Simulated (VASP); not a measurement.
A run of VASP 6.6.1 is set up as follows.

The input INCAR:

```
ALGO = Normal ; EDIFF = 1E-7
EDIFFG = -0.04 ; ENCUT = 600
GGA = PE ; IBRION = 2
ISIF = 3 ; ISMEAR = 0
LASPH = T ; LCHARG = F
LREAL = F ; LWAVE = F
NELM = 100 ; NSW = 90
PREC = Accurate ; SIGMA = 0.1
```

Contents of KPOINTS:

```
k-points
0
Gamma
  4 4 4
```

File POSCAR:

```
CsB5
1.0
    0.0000000000      3.5376647200      3.5376647200
    3.5376647200      0.0000000000      3.5376647200
    3.5376647200      3.5376647200      0.0000000000
Cs B
1 5
Direct
    0.0000000000      0.0000000000      0.0000000000
    0.2500000000      0.2500000000      0.2500000000
    0.1250000000      0.6250000000      0.6250000000
    0.6250000000      0.6250000000      0.6250000000
    0.6250000000      0.1250000000      0.6250000000
    0.6250000000      0.6250000000      0.1250000000
```

Potentials or basis: VASP PAW PBE potentials, release 64 (Cs_sv, B).

Run with:

```sh
$ cat potpaw_PBE.64/Cs_sv/POTCAR potpaw_PBE.64/B/POTCAR > POTCAR
$ mpirun -np 1 vasp_std > vasp.out
```

**Question.** What does it give for the relaxed cell?

**Answer.** a = 5.142 Å, b = 5.142 Å, c = 5.142 Å, α = 60.00°, β = 60.00°, γ = 60.00°.

**Question.** Estimate the band gap on the k mesh.

**Answer.** None (metal or under the smearing width).

Step by step:
| step | energy change (eV) | largest force (eV/Å) | pressure (GPa) | volume (Å³) |
| --- | --- | --- | --- | --- |
| 1 | 0.0000 | 0.0774 | -7.65 | 88.55 |
| 2 | -0.3106 | 0.0629 | -3.26 | 79.82 |
| 3 | -0.3551 | 0.0626 | -0.34 | 76.02 |
| 4 | -0.3556 | 0.0637 | 0.05 | 75.58 |
| 5 | -0.3566 | 0.0920 | 0.05 | 75.59 |
| 6 | -0.3622 | 0.1825 | 0.04 | 75.60 |
| 7 | -0.3849 | 0.3710 | 0.05 | 75.62 |
| 8 | -0.4731 | 0.6954 | 0.37 | 75.66 |
| 9 | -0.8247 | 1.5839 | 1.42 | 75.73 |
| 10 | -2.0127 | 1.3509 | 5.91 | 75.89 |
| 11 | 7.1753 | 25.9978 | 67.34 | 76.19 |
| 12 | -2.0960 | 1.1081 | 6.77 | 75.90 |
| 13 | -2.1712 | 0.8485 | 12.42 | 75.97 |
| 14 | -2.2101 | 0.1509 | 9.62 | 75.94 |
| 15 | -2.2118 | 0.0753 | 10.25 | 75.95 |
| 16 | -2.2318 | 0.0277 | 9.83 | 76.27 |
| 17 | -2.2871 | 0.1116 | 8.58 | 77.23 |
| 18 | -2.3766 | 0.3762 | 6.26 | 79.19 |
| 19 | -2.4776 | 0.8503 | 2.30 | 83.19 |
| 20 | -2.4216 | 1.5717 | -3.30 | 91.61 |
| 21 | -2.4931 | 1.1329 | 0.05 | 86.02 |
| 22 | -2.5485 | 0.9764 | 0.03 | 87.17 |
| 23 | -2.6637 | 0.4255 | 0.40 | 90.69 |
| 24 | -2.6275 | 1.1896 | 2.44 | 98.00 |
| 25 | -2.6967 | 0.0943 | 1.02 | 93.38 |
| 26 | -2.6971 | 0.1641 | 1.11 | 93.73 |
| 27 | -2.7029 | 0.0539 | 0.48 | 95.03 |
| 28 | -2.7044 | 0.0420 | -0.05 | 96.21 |
| 29 | -2.7044 | 0.0381 | -0.02 | 96.16 |

Caveat: the k mesh is coarse (spacing up to 0.38 Å⁻¹), so the values aren't converged. Spin-orbit coupling is left out, which matters for the levels of Cs.

The PBE cell relaxation behind this (6 atoms in its input) needed 7.3 min on one MPI rank of Intel Xeon Platinum 8375C (Ice Lake). The host was shared with other jobs.
